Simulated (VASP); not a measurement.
All values below come from PBEsol GGA, VASP's PBE PAW potentials (set 64) (plane waves; VASP).

VASP ran on this input.

**KPOINTS**
```
Automatic mesh
0
Gamma
 14 14 14
0 0 0
```

INCAR:
```
# general
SYSTEM   =  ZrN
PREC     =  Accurate
ENCUT    =  520
LREAL    =  .FALSE.
LASPH    =  .TRUE.

# electronic loop
EDIFF    =  1E-7
NELM     =  100
ALGO     =  Normal
LMAXMIX  =  4

# smearing
ISMEAR   =  1
SIGMA    =  0.1

# functional
GGA      =  PS

# ions
ISIF     =  2

# output
LWAVE    =  .FALSE.
LCHARG   =  .FALSE.
```

POSCAR:
```
ZrN
4.5541210
  0.0000000000   0.5000000221   0.5000000221
  0.5000000221   0.0000000000   0.5000000221
  0.5000000221   0.5000000221   0.0000000000
Zr N
1 1
Cartesian
  0.0000000000   0.0000000000   0.0000000000
  0.5000000221   0.5000000221   0.5000000221
```

POTCAR, in this order: Zr_sv N (PBE.64 set). Program: vasp_std.

Output

### OSZICAR
```
       N       E                     dE             d eps       ncg     rms          rms(c)
DAV:   1     0.132198107985E+03    0.13220E+03   -0.95587E+03  2496   0.141E+03
DAV:   2    -0.175045001857E+02   -0.14970E+03   -0.14200E+03  2936   0.374E+02
DAV:   3    -0.245160192524E+02   -0.70115E+01   -0.68981E+01  3464   0.774E+01
DAV:   4    -0.247542264789E+02   -0.23821E+00   -0.23812E+00  3316   0.136E+01
DAV:   5    -0.247608113757E+02   -0.65849E-02   -0.65844E-02  3456   0.174E+00    0.237E+01
DAV:   6    -0.216487049029E+02    0.31121E+01   -0.15766E+01  3028   0.325E+01    0.102E+01
DAV:   7    -0.215756454297E+02    0.73059E-01   -0.10556E+00  3288   0.825E+00    0.687E+00
DAV:   8    -0.215531571464E+02    0.22488E-01   -0.19975E-01  2896   0.408E+00    0.980E-01
DAV:   9    -0.215478327099E+02    0.53244E-02   -0.48179E-02  3228   0.145E+00    0.452E-01
DAV:  10    -0.215474799884E+02    0.35272E-03   -0.40257E-03  2912   0.718E-01    0.204E-01
DAV:  11    -0.215474641166E+02    0.15872E-04   -0.24956E-04  2888   0.189E-01    0.335E-02
DAV:  12    -0.215474607615E+02    0.33551E-05   -0.59032E-06  3536   0.254E-02    0.104E-02
DAV:  13    -0.215474607709E+02   -0.93698E-08   -0.63852E-07  2908   0.904E-03
   1 F= -.21547461E+02 E0= -.21547112E+02  d E =-.104561E-02
```

OUTCAR:
```
------------------------ aborting loop because EDIFF is reached ----------------------------------------
  FORCE on cell =-STRESS in cart. coord.  units (eV):
  Direction    XX          YY          ZZ          XY          YZ          ZX
  --------------------------------------------------------------------------------------
  Total        0.0121883      0.0121883      0.0121883      0.0000000      0.0000000     -0.0000000
  in kB        0.8269874      0.8269874      0.8269874      0.0000000      0.0000000     -0.0000000
  external PRESSURE =       0.8269874 kB  Pullay stress =       0.0000000 kB
  volume of cell :       23.61
      direct lattice vectors                 reciprocal lattice vectors
     0.000000000  2.277060601  2.277060601    -0.219581332  0.219581332  0.219581332
     2.277060601  0.000000000  2.277060601     0.219581332 -0.219581332  0.219581332
     2.277060601  2.277060601  0.000000000     0.219581332  0.219581332 -0.219581332
  FREE ENERGIE OF THE ION-ELECTRON SYSTEM (eV)
  ---------------------------------------------------
  free  energy   TOTEN  =       -21.5474607709 eV

  energy  without entropy=      -21.5464151600  energy(sigma->0) =      -21.54711223
```
(Selected blocks of OUTCAR.)

The compound is ZrN in the rock salt structure. It was relaxed first. The electron count is odd and the run is not spin-polarised, which forces a metal.
